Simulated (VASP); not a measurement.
All values below come from PBEsol GGA, VASP's PBE PAW potentials (set 64) (plane waves; VASP 6.6.1).

VASP input:

File KPOINTS:
```
kpoints
0
gamma
8 8 7
```

INCAR:
```
! general
SYSTEM  = Ga
PREC    = Accurate
ENCUT   = 500
LREAL   = .False.
LASPH   = .True.

! electronic loop
EDIFF   = 1E-6
NELM    = 100
ALGO    = Normal
LMAXMIX = 4

! smearing
ISMEAR  = 1
SIGMA   = 0.1

! functional
GGA     = PS

! ions
IBRION  = 2
NSW     = 40
ISIF    = 3
EDIFFG  = -0.02
PSTRESS = 100

! output
LWAVE   = .False.
LCHARG  = .False.
```

### POSCAR
```
Ga
1
    2.1342916597    -3.6638776496    -0.0000000000
    2.1342916597     3.6638776496     0.0000000000
    0.0000000000    -0.0000000000     4.3114656907
Ga
4
Direct
  0.1545928905   0.8454071095   0.9163732827
  0.3454071095   0.6545928905   0.4163732827
  0.6545928905   0.3454071095   0.5836267173
  0.8454071095   0.1545928905   0.0836267173
```

POTCAR, in this order: Ga_d (PBE.64 set). Program: vasp_std.

The resulting files:

### OUTCAR
```
 ion  position               nearest neighbor table
   1  0.155  0.845  0.916-   4 2.38   2 2.57   2 2.57   3 2.57   3 2.57   4 2.65   4 2.65
   2  0.345  0.655  0.416-   3 2.38   1 2.57   1 2.57   4 2.57   4 2.57   3 2.65   3 2.65
   3  0.655  0.345  0.584-   2 2.38   4 2.57   4 2.57   1 2.57   1 2.57   2 2.65   2 2.65
   4  0.845  0.155  0.084-   1 2.38   3 2.57   3 2.57   2 2.57   2 2.57   1 2.65   1 2.65
  LATTYP: Found a base centered orthorhombic cell.
 ALAT       =     4.2685833194
 B/A-ratio  =     1.7166714928
 C/A-ratio  =     1.0100460429
 Subroutine PRICEL returns:
 Original cell was already a primitive cell.
 Subroutine GETGRP returns: Found  8 space group operations
The static configuration has the point symmetry C_2h.
 The point group associated with its full space group is D_2h.
The dynamic configuration has the point symmetry C_2h.
 Subroutine INISYM returns: Found  8 space group operations
 Subroutine IBZKPT returns following result:
 Found     84 irreducible k-points:

 Following reciprocal coordinates:
            Coordinates               Weight
  0.000000  0.000000  0.000000      1.000000
  0.125000  0.000000  0.000000      4.000000
  0.250000  0.000000  0.000000      4.000000
  0.375000  0.000000  0.000000      4.000000
  0.500000  0.000000  0.000000      2.000000
  0.125000  0.125000  0.000000      2.000000
  0.250000  0.125000  0.000000      4.000000
  0.375000  0.125000  0.000000      4.000000
  0.500000  0.125000  0.000000      4.000000
 -0.375000  0.125000  0.000000      4.000000
 -0.250000  0.125000  0.000000      4.000000
 -0.125000  0.125000  0.000000      2.000000
  0.250000  0.250000  0.000000      2.000000
  0.375000  0.250000  0.000000      4.000000
  0.500000  0.250000  0.000000      4.000000
 -0.375000  0.250000  0.000000      4.000000
 -0.250000  0.250000  0.000000      2.000000
  0.375000  0.375000  0.000000      2.000000
  0.500000  0.375000  0.000000      4.000000
...
```

**OSZICAR**
```
       N       E                     dE             d eps       ncg     rms          rms(c)
DAV:   1     0.348692747164E+03    0.34869E+03   -0.25473E+04  5301   0.325E+03
DAV:   2     0.262903673542E+02   -0.32240E+03   -0.31680E+03  5426   0.557E+02
DAV:   3    -0.122981757836E+02   -0.38589E+02   -0.38196E+02  5768   0.154E+02
DAV:   4    -0.133937060981E+02   -0.10955E+01   -0.10930E+01  5988   0.303E+01
DAV:   5    -0.134168333892E+02   -0.23127E-01   -0.23123E-01  6262   0.445E+00    0.323E+00
DAV:   6    -0.132058482247E+02    0.21099E+00   -0.43292E-01  6275   0.103E+01    0.163E+00
DAV:   7    -0.131561324189E+02    0.49716E-01   -0.95789E-02  7510   0.368E+00    0.396E-01
DAV:   8    -0.131512519269E+02    0.48805E-02   -0.19617E-02  5698   0.167E+00    0.505E-02
DAV:   9    -0.131513597795E+02   -0.10785E-03   -0.13602E-03  6101   0.441E-01    0.277E-02
DAV:  10    -0.131513602722E+02   -0.49267E-06   -0.30251E-04  6135   0.224E-01    0.577E-03
DAV:  11    -0.131513605316E+02   -0.25941E-06   -0.49053E-05  5984   0.975E-02    0.631E-03
DAV:  12    -0.131513593980E+02    0.11336E-05   -0.12000E-05  6051   0.472E-02    0.635E-04
DAV:  13    -0.131513595590E+02   -0.16097E-06   -0.10631E-06  3685   0.890E-03
   1 F= -.89427457E+01 E0= -.89427925E+01  d E =-.894275E+01
```

File OUTCAR:
```
------------------------ aborting loop because EDIFF is reached ----------------------------------------
  FORCE on cell =-STRESS in cart. coord.  units (eV):
  Direction    XX          YY          ZZ          XY          YZ          ZX
  --------------------------------------------------------------------------------------
  Total        4.2594632      4.2784727      4.2490022      0.0000000      0.0000000      0.0000000
  in kB      101.2082213    101.6599029    100.9596594      0.0000000      0.0000000      0.0000000
  external PRESSURE =       1.2759279 kB  Pullay stress =     100.0000000 kB
  volume of cell :       67.43
      direct lattice vectors                 reciprocal lattice vectors
     2.134291660 -3.663877650  0.000000000     0.234269762 -0.136467439  0.000000000
     2.134291660  3.663877650  0.000000000     0.234269762  0.136467439  0.000000000
     0.000000000  0.000000000  4.311465691     0.000000000  0.000000000  0.231939686
 POSITION                                       TOTAL-FORCE (eV/Angst)
 -----------------------------------------------------------------------------------
      2.13429      2.53106      3.95091         0.000000     -0.008475     -0.000357
      2.13429      1.13282      1.79518         0.000000      0.008475     -0.000357
      2.13429     -1.13282      2.51629         0.000000     -0.008475      0.000357
      2.13429     -2.53106      0.36055         0.000000      0.008475      0.000357
 -----------------------------------------------------------------------------------
    total drift:                                0.000000     -0.000000      0.000000
  FREE ENERGIE OF THE ION-ELECTRON SYSTEM (eV)
  ---------------------------------------------------
  free  energy   TOTEN  =       -13.1513595590 eV

  energy  without entropy=      -13.1514998584  energy(sigma->0) =      -13.15140633
  enthalpy is  TOTEN    =        -8.9427457333 eV   P V=        4.2086138256

 reached required accuracy - stopping structural energy minimisation
```
(Selected blocks of OUTCAR.)

The compound is Ga in the alpha structure. It was relaxed first under an external pressure of 10 GPa.
